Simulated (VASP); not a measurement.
# A VASP study of CeSiI (PBEsol + U): structure first, properties next

Aim: relax CeSiI, then compute properties on the relaxed cell. The steps: relaxing cell and atoms (PBEsol + U), second relaxation, single point with fields (PBEsol + U), band structure (PBEsol + U), density of states (PBEsol + U), independent-particle dielectric function (PBEsol + U) and bands along the symmetry lines (PBEsol + U), changed input. The start is a computed cell from the Materials Project.

Main program and level: VASP 6.6.1; PBEsol, DFT+U (Ce f 5 eV), spin-polarised from a ferromagnetic start; plane waves and PAW (Ce, Si, I).

## (1) The starting structure

Before any relaxation, the start is as follows. It takes space group P-3m1 (No. 164, trigonal). The conventional cell has a = 4.198 Å, b = 4.198 Å, c = 12.168 Å, α = 90.00°, β = 90.00°, γ = 120.00°. Nearest to Ce lie 6 Si at 3.11 to 3.19 Å and 3 I at 3.25 Å. Nearest to Si lie 3 Si at 2.43 Å and 6 Ce at 3.11 to 3.19 Å. I has 3 Ce at 3.25 Å nearest. Farther neighbours and most contacts between anions are not listed.

Structure file:

```
Ce Si I
1.0
     4.19767    0.00000    0.00000
    -2.09884    3.63529    0.00000
     0.00000    0.00000   12.16840
Ce Si I
2 2 2
Cartesian
  0.0000 0.0000 10.1636
  0.0000 0.0000 2.0048
  0.0000 2.4235 12.1065
  2.0988 1.2118 0.0619
  0.0000 2.4235 4.1665
  2.0988 1.2118 8.0019
```

## (2) Relaxing cell and atoms (PBEsol + U)

The start need not lie at this functional's minimum. ISIF = 3 frees volume, shape and positions, and EDIFFG sets the threshold on forces and stress at which the search stops. PBEsol restores the gradient expansion of exchange and is tuned for the cells of solids. A Hubbard U penalises fractional filling of the localised shell, which semilocal functionals favour.

Contents of INCAR:

```
SYSTEM = CeSiI
PREC = Accurate
ENCUT = 400
EDIFF = 1E-06
NELM = 150
ISMEAR = 0
SIGMA = 0.05
LREAL = .FALSE.
ALGO = Normal
GGA = PS
NBANDS = 32
ISPIN = 2
MAGMOM = 1 1 0 0 0 0
LDAU = .TRUE.
LDAUTYPE = 2
LDAUL = 3 -1 -1
LDAUU = 5 0 0
LDAUJ = 0 0 0
LDAUPRINT = 1
LASPH = .TRUE.
LMAXMIX = 6
AMIX = 0.2
BMIX = 1E-04
AMIX_MAG = 0.8
BMIX_MAG = 1E-04
LORBIT = 11
LWAVE = .FALSE.
LCHARG = .FALSE.
KPAR = 4
IBRION = 2
NSW = 60
ISIF = 3
EDIFFG = -0.01
```

Contents of POSCAR:

```
CeSiI
1.0
    4.1976715464      0.0000000000      0.0000000000
   -2.0988357732      3.6352901960      0.0000000000
    0.0000000000      0.0000000000     12.1683967200
Ce Si I
2 2 2
Direct
    0.0000000000      0.0000000000      0.8352440000
    0.0000000000      0.0000000000      0.1647560000
    0.3333333300      0.6666666700      0.9949105600
    0.6666666700      0.3333333300      0.0050894400
    0.3333333300      0.6666666700      0.3424029800
    0.6666666700      0.3333333300      0.6575970200
```

Contents of KPOINTS:

```
Automatic mesh
0
Gamma
6 6 2
0 0 0
```

The projector-augmented-wave data sets are Ce, Si and I (PBE family, release 64).

Run with:

```
$ mpirun -np 4 vasp_std
```

What it wrote:

```text
[banner, memory and clock lines left out]
running    4 mpi-ranks, on    1 nodes
 distrk:  each k-point on    1 cores,    4 groups
 distr:  one band on    1 cores,    1 groups

 POSCAR found type information on POSCAR CeSiI
 POSCAR found :  3 types and       6 ions
|                                                                             |
|               ----> ADVICE to this user running VASP <----                  |
|                                                                             |
|     You enforced a specific xc type in the INCAR file but a different       |
|     [... a line on the potential file left out ...]
|     I HOPE YOU KNOW WHAT YOU ARE DOING!                                     |
|                                                                             |

 LDA part: xc-table for (Slater+PW92), standard interpolation
 POSCAR, INCAR and KPOINTS ok, starting setup
 FFT: planning ... GRIDC
 FFT: planning ... GRID_SOFT
 FFT: planning ... GRID
 WAVECAR not read
 entering main loop
       N       E                     dE             d eps       ncg     rms          rms(c)
DAV:   1     0.440296699947E+03    0.44030E+03   -0.15007E+04  1792   0.115E+03
DAV:   2     0.642643089885E+02   -0.37603E+03   -0.35455E+03  2264   0.278E+02
DAV:   3    -0.286630289294E+02   -0.92927E+02   -0.88043E+02  2384   0.136E+02
DAV:   4    -0.338944766907E+02   -0.52314E+01   -0.51667E+01  3016   0.371E+01
DAV:   5    -0.342754819420E+02   -0.38101E+00   -0.37738E+00  3248   0.940E+00    0.150E+01
DAV:   6    -0.297620736090E+02    0.45134E+01   -0.36393E+01  2704   0.233E+01    0.689E+00
DAV:   7    -0.301578022001E+02   -0.39573E+00   -0.65436E+00  3144   0.134E+01    0.496E+00
DAV:   8    -0.303803607273E+02   -0.22256E+00   -0.17723E+00  2816   0.511E+00    0.493E+00
DAV:   9    -0.305636819618E+02   -0.18332E+00   -0.42406E-01  3224   0.331E+00    0.394E+00
DAV:  10    -0.307660996366E+02   -0.20242E+00   -0.54463E-01  2960   0.422E+00    0.266E+00
DAV:  11    -0.308671028144E+02   -0.10100E+00   -0.52209E-01  2816   0.491E+00    0.245E+00
DAV:  12    -0.308635294655E+02    0.35733E-02   -0.27041E-01  2752   0.319E+00    0.143E+00
DAV:  13    -0.308690958566E+02   -0.55664E-02   -0.58478E-02  2704   0.169E+00    0.459E-01
DAV:  14    -0.308729654482E+02   -0.38696E-02   -0.13307E-02  2784   0.769E-01    0.683E-01
DAV:  15    -0.308740554622E+02   -0.10900E-02   -0.82921E-03  2952   0.505E-01    0.277E-01
DAV:  16    -0.308759198412E+02   -0.18644E-02   -0.66088E-03  3224   0.370E-01    0.214E-01
DAV:  17    -0.308763684066E+02   -0.44857E-03   -0.22165E-03  3024   0.238E-01    0.833E-02
DAV:  18    -0.308768236265E+02   -0.45522E-03   -0.15521E-03  3176   0.153E-01    0.477E-02
DAV:  19    -0.308771401794E+02   -0.31655E-03   -0.89669E-04  3032   0.101E-01    0.578E-02
DAV:  20    -0.308776701863E+02   -0.53001E-03   -0.31883E-03  2944   0.171E-01    0.421E-02
DAV:  21    -0.308779112150E+02   -0.24103E-03   -0.10398E-03  2968   0.950E-02    0.327E-02
DAV:  22    -0.308781614792E+02   -0.25026E-03   -0.16871E-03  2816   0.118E-01    0.297E-02
DAV:  23    -0.308784117963E+02   -0.25032E-03   -0.54326E-03  2904   0.217E-01    0.310E-02
DAV:  24    -0.308784990019E+02   -0.87206E-04   -0.18439E-03  3056   0.127E-01    0.333E-02
DAV:  25    -0.308785228961E+02   -0.23894E-04   -0.51006E-05  2968   0.297E-02    0.157E-02
DAV:  26    -0.308785270781E+02   -0.41820E-05   -0.43092E-05  2400   0.228E-02    0.786E-03
DAV:  27    -0.308785308134E+02   -0.37353E-05   -0.88346E-06  2320   0.151E-02    0.485E-03
DAV:  28    -0.308785314193E+02   -0.60584E-06   -0.48046E-06  1816   0.101E-02
   1 F= -.30878531E+02 E0= -.30868691E+02  d E =-.308785E+02  mag=     1.8293
 curvature:   0.00 expect dE= 0.000E+00 dE for cont linesearch  0.000E+00
 trial: gam= 0.00000 g(F)=  0.119E-01 g(S)=  0.304E+00 ort = 0.000E+00 (trialstep = 0.100E+01)
 search vector abs. value=  0.315E+00
 bond charge predicted
       N       E                     dE             d eps       ncg     rms          rms(c)
DAV:   1    -0.353668511860E+02   -0.44883E+01   -0.50678E+01  2408   0.453E+01    0.160E+01
DAV:   2    -0.316574362763E+02    0.37094E+01   -0.85087E+00  2936   0.207E+01    0.755E+00
DAV:   3    -0.310819301929E+02    0.57551E+00   -0.74034E+00  2832   0.144E+01    0.707E+00
DAV:   4    -0.310661717590E+02    0.15758E-01   -0.45784E+00  2888   0.135E+01    0.284E+00
DAV:   5    -0.309955750339E+02    0.70597E-01   -0.76257E-01  2848   0.386E+00    0.110E+00
DAV:   6    -0.309734860448E+02    0.22089E-01   -0.96131E-02  2912   0.162E+00    0.772E-01
DAV:   7    -0.309724903015E+02    0.99574E-03   -0.29448E-02  3464   0.685E-01    0.755E-01
DAV:   8    -0.309722872614E+02    0.20304E-03   -0.14590E-02  3312   0.525E-01    0.591E-01
DAV:   9    -0.309753683253E+02   -0.30811E-02   -0.24413E-02  3352   0.658E-01    0.217E-01
DAV:  10    -0.309760440575E+02   -0.67573E-03   -0.50901E-03  2968   0.353E-01    0.982E-02
DAV:  11    -0.309760800999E+02   -0.36042E-04   -0.83723E-04  3232   0.119E-01    0.894E-02
DAV:  12    -0.309760641361E+02    0.15964E-04   -0.15964E-04  2848   0.690E-02    0.476E-02
DAV:  13    -0.309760609568E+02    0.31792E-05   -0.10383E-04  2976   0.471E-02    0.230E-02
DAV:  14    -0.309760675591E+02   -0.66023E-05   -0.16863E-05  2800   0.221E-02    0.978E-03
DAV:  15    -0.309760709439E+02   -0.33848E-05   -0.46190E-06  2304   0.113E-02    0.576E-03
DAV:  16    -0.309760730573E+02   -0.21134E-05   -0.39190E-06  1880   0.935E-03    0.419E-03
DAV:  17    -0.309760752547E+02   -0.21974E-05   -0.51501E-06  1944   0.958E-03    0.298E-03
DAV:  18    -0.309760771788E+02   -0.19241E-05   -0.61437E-06  1712   0.105E-02    0.233E-03
DAV:  19    -0.309760775133E+02   -0.33457E-06   -0.12404E-06  1768   0.649E-03
   2 F= -.30976078E+02 E0= -.30968196E+02  d E =-.975461E-01  mag=     1.6691
[... from here on, the cycles between the ionic steps are left out ...]
   3 F= -.30996959E+02 E0= -.30988521E+02  d E =-.118428E+00  mag=     1.6907
   4 F= -.30999001E+02 E0= -.30990703E+02  d E =-.204210E-02  mag=     1.6810
   5 F= -.30999294E+02 E0= -.30991072E+02  d E =-.233479E-02  mag=     1.6771
   6 F= -.30999529E+02 E0= -.30991280E+02  d E =-.235350E-03  mag=     1.6782
   7 F= -.31000017E+02 E0= -.30991685E+02  d E =-.723671E-03  mag=     1.6822
   8 F= -.31000338E+02 E0= -.30991811E+02  d E =-.104415E-02  mag=     1.6935
   9 F= -.31000391E+02 E0= -.30991864E+02  d E =-.530122E-04  mag=     1.6938
  10 F= -.31000544E+02 E0= -.30992007E+02  d E =-.206501E-03  mag=     1.6943
  11 F= -.31000839E+02 E0= -.30992287E+02  d E =-.501148E-03  mag=     1.6955
  12 F= -.31001381E+02 E0= -.30992801E+02  d E =-.104293E-02  mag=     1.6979
  13 F= -.31002255E+02 E0= -.30993623E+02  d E =-.191757E-02  mag=     1.7029
  14 F= -.31003121E+02 E0= -.30994395E+02  d E =-.278347E-02  mag=     1.7145
  15 F= -.31003690E+02 E0= -.30995030E+02  d E =-.568995E-03  mag=     1.7083
  16 F= -.31004182E+02 E0= -.30995618E+02  d E =-.106058E-02  mag=     1.7013
  17 F= -.31004610E+02 E0= -.30996236E+02  d E =-.148815E-02  mag=     1.6895
  18 F= -.31005131E+02 E0= -.30996771E+02  d E =-.521692E-03  mag=     1.6881
  19 F= -.31005252E+02 E0= -.30996904E+02  d E =-.642130E-03  mag=     1.6869
  20 F= -.31005501E+02 E0= -.30997126E+02  d E =-.249394E-03  mag=     1.6876
  21 F= -.31005671E+02 E0= -.30997251E+02  d E =-.418891E-03  mag=     1.6888
  22 F= -.31005697E+02 E0= -.30997296E+02  d E =-.265702E-04  mag=     1.6876
  23 F= -.31005699E+02 E0= -.30997300E+02  d E =-.280491E-04  mag=     1.6879
  24 F= -.31005737E+02 E0= -.30997344E+02  d E =-.388254E-04  mag=     1.6879
  25 F= -.31005802E+02 E0= -.30997418E+02  d E =-.103159E-03  mag=     1.6877
  26 F= -.31005775E+02 E0= -.30997408E+02  d E =-.760012E-04  mag=     1.6879
  27 F= -.31005817E+02 E0= -.30997437E+02  d E =-.118293E-03  mag=     1.6880
  28 F= -.31005845E+02 E0= -.30997446E+02  d E =-.280237E-04  mag=     1.6890
  29 F= -.31005883E+02 E0= -.30997427E+02  d E =-.659004E-04  mag=     1.6930
  30 F= -.31005918E+02 E0= -.30997455E+02  d E =-.353962E-04  mag=     1.6935
  31 F= -.31005923E+02 E0= -.30997455E+02  d E =-.403816E-04  mag=     1.6938
  32 F= -.31005956E+02 E0= -.30997494E+02  d E =-.330957E-04  mag=     1.6934
 ZBRENT: can't locate minimum, use default step
 trial-energy change:   -0.000033  1 .order   -0.000038   -0.000043   -0.000033
 step:   3.4973(harm=  3.9121)  dis= 0.00673  next Energy=   -31.006020 (dE=-0.965E-04)
 bond charge predicted
       N       E                     dE             d eps       ncg     rms          rms(c)
DAV:   1    -0.310065539753E+02   -0.59762E-03   -0.10531E-01  2584   0.220E+00    0.283E-01
DAV:   2    -0.310060776843E+02    0.47629E-03   -0.79501E-03  2576   0.585E-01    0.111E-01
DAV:   3    -0.310060573885E+02    0.20296E-04   -0.82606E-04  2984   0.190E-01    0.847E-02
DAV:   4    -0.310060357260E+02    0.21663E-04   -0.47979E-04  2960   0.114E-01    0.384E-02
DAV:   5    -0.310060012016E+02    0.34524E-04   -0.14454E-04  2984   0.585E-02    0.289E-02
DAV:   6    -0.310059991602E+02    0.20414E-05   -0.26868E-05  3280   0.256E-02    0.235E-02
DAV:   7    -0.310059976710E+02    0.14892E-05   -0.13042E-05  3216   0.193E-02    0.156E-02
DAV:   8    -0.310059987808E+02   -0.11098E-05   -0.53773E-06  2664   0.127E-02    0.722E-03
DAV:   9    -0.310059993947E+02   -0.61393E-06   -0.15489E-06  1888   0.896E-03
  33 F= -.31005999E+02 E0= -.30997552E+02  d E =-.761978E-04  mag=     1.6922
 curvature:  -8.92 expect dE=-0.434E-03 dE for cont linesearch -0.509E-06
 trial: gam= 0.33552 g(F)=  0.712E-05 g(S)=  0.415E-04 ort =-0.362E-05 (trialstep = 0.140E+01)
 search vector abs. value=  0.720E-04
 reached required accuracy - stopping structural energy minimisation
```

The job ended after 11 min (4 MPI ranks of Intel Xeon 6975P-C (Granite Rapids), shared host; peak memory 1.4 GiB; 42 min of CPU time).

Lines that name or quote the potential files are left out of all logs, and their timing lines are given in words.

(Part 1 of 9 ends here.)

[Lines on the potential files, build, host, timing and source positions are cut from VASP's logs without a mark.]

[Logs are printed without paths, hosts, clocks, repeated set-up lines and the standing remarks that a program may print on its own settings, such as how far it seeks lower states.]

[Hosts, paths, dates, database ids (printed as entryN), source tags and the programs' standing remarks are cut or masked in the printed files.]

[A measured line is paired with the nearest computed mode of its activity, which favours agreement.]

[In band tables of VASP the shares of atoms and orbitals are scaled to a sum of 1 inside the atoms' spheres.]
